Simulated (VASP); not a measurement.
These are PBE GGA, VASP's PBE PAW potentials (set 64) (plane waves; VASP) values and carry that method's errors.

A VASP calculation is set up with these files.

### INCAR
```
# general
SYSTEM  = ZrN(100) slab
PREC    = Normal
ENCUT   = 450   # plane-wave cut-off (eV)
LREAL   = .False.   # projection in real space or not
LASPH   = .True.

# electronic loop
EDIFF   = 1E-5   # SCF stop (eV)
NELM    = 100   # most electronic steps
NELMIN  = 4
ALGO    = Normal
LMAXMIX = 4   # l cut-off of mixed one-centre charges

# smearing
ISMEAR  = 1   # Methfessel-Paxton
SIGMA   = 0.1

# functional
GGA     = PE

# ions
IBRION  = 2
NSW     = 50   # most ionic steps
ISIF    = 2
EDIFFG  = -0.03   # ionic stop

# output
LWAVE   = .True.
LCHARG  = .False.

# other
LDIPOL  = .True.
IDIPOL  = 3
DIPOL   = 0.5 0.5 0.5
```

KPOINTS:
```
K-points
0
Gamma
  9 9 1
```

### POSCAR
```
ZrN(100) slab
1.0
  3.2496309098   0.0000000000   0.0000000000
  0.0000000000   3.2496309098   0.0000000000
  0.0000000000   0.0000000000  33.4340168745
Zr N
8 8
Cart
  0.0000000000   1.6248154549   8.6745894142
  1.6248154549   0.0000000000  10.9724090919
  0.0000000000   1.6248154549  13.2702622036
  1.6248154549   0.0000000000  15.5680818814
  0.0000000000   1.6248154549  17.8659349931
  1.6248154549   0.0000000000  20.1637546709
  0.0000000000   1.6248154549  22.4616077826
  1.6248154549   0.0000000000  24.7594274603
  0.0000000000   1.6248154549  10.9724090919
  1.6248154549   0.0000000000   8.6745894142
  0.0000000000   1.6248154549  15.5680818814
  1.6248154549   0.0000000000  13.2702622036
  0.0000000000   1.6248154549  20.1637546709
  1.6248154549   0.0000000000  17.8659349931
  0.0000000000   1.6248154549  24.7594274603
  1.6248154549   0.0000000000  22.4616077826
```

POTCAR, in this order: Zr_sv N (PBE.64 set). Program: vasp_std.

**Question.** Predict the energy per atom (σ→0), band gap (on the k-mesh).

**Answer.** 
```yaml
energy per atom (σ→0): -10.078 eV/atom
band gap (on the k-mesh): none (metal, semimetal or under 0.01 eV)
```

### OSZICAR
```
...
   9 F= -.16124485E+03 E0= -.16124461E+03  d E =-.110954E-02
       N       E                     dE             d eps       ncg     rms          rms(c)
DAV:   1    -0.161244844161E+03    0.11453E-04   -0.16899E-01  2432   0.192E+00    0.649E-02
DAV:   2    -0.161245263979E+03   -0.41982E-03   -0.46189E-03  3132   0.297E-01    0.521E-02
DAV:   3    -0.161245233708E+03    0.30271E-04   -0.24409E-03  3444   0.196E-01    0.414E-02
DAV:   4    -0.161245160459E+03    0.73248E-04   -0.57798E-04  2514   0.963E-02    0.207E-02
DAV:   5    -0.161245162907E+03   -0.24480E-05   -0.36666E-05  2328   0.238E-02
  10 F= -.16124516E+03 E0= -.16124488E+03  d E =-.311555E-03
```

The cell is a thin slab with vacuum, built from ZrN (rock salt): (100) face.
